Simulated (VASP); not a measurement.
Input:

```yaml
crystal:
  lattice:
    - [1.25269, -2.16972, 0.00000]
    - [1.25269, 2.16972, 0.00000]
    - [0.00000, 0.00000, 6.82243]
  atoms:
    - { symbol: B, position: [0.33333, 0.66667, 0.25000] }
    - { symbol: B, position: [0.66667, 0.33333, 0.75000] }
    - { symbol: N, position: [0.66667, 0.33333, 0.25000] }
    - { symbol: N, position: [0.33333, 0.66667, 0.75000] }
```

Computed with PBEsol GGA, VASP's PBE PAW potentials (set 64) (plane waves; VASP). Settings: 600 eV cut-off, 10×10×4 Γ-centred mesh, Gaussian smearing of 0.050 eV, potentials B N.

Without a dispersion term in the relaxation, distances and binding between the weakly bound layers, chains or molecules are unreliable, and so is what depends on them.

Each relaxation starts from this cell; other phases were not tried.

Problem. The cell is relaxed at 20 GPa. What happens?

Solution. The volume per atom goes from 9.27 to 6.99 Å³ (-24.6 %), and the cell becomes a = b = 2.475 Å, c = 5.270 Å, α = β = 90.00°, γ = 120.00°, space group P6_3/mmc.

Problem. The cell is relaxed at 30 GPa. What happens?

Solution. The volume per atom goes from 9.27 to 6.59 Å³ (-28.9 %), and the cell becomes a = b = 2.4639 Å, c = 5.0130 Å, α = β = 90.00°, γ = 120.00°, space group P6_3/mmc.

Failed runs are left out, and for metals the shear rows, which the mesh's noise covers.

The compound is BN in the hex structure.
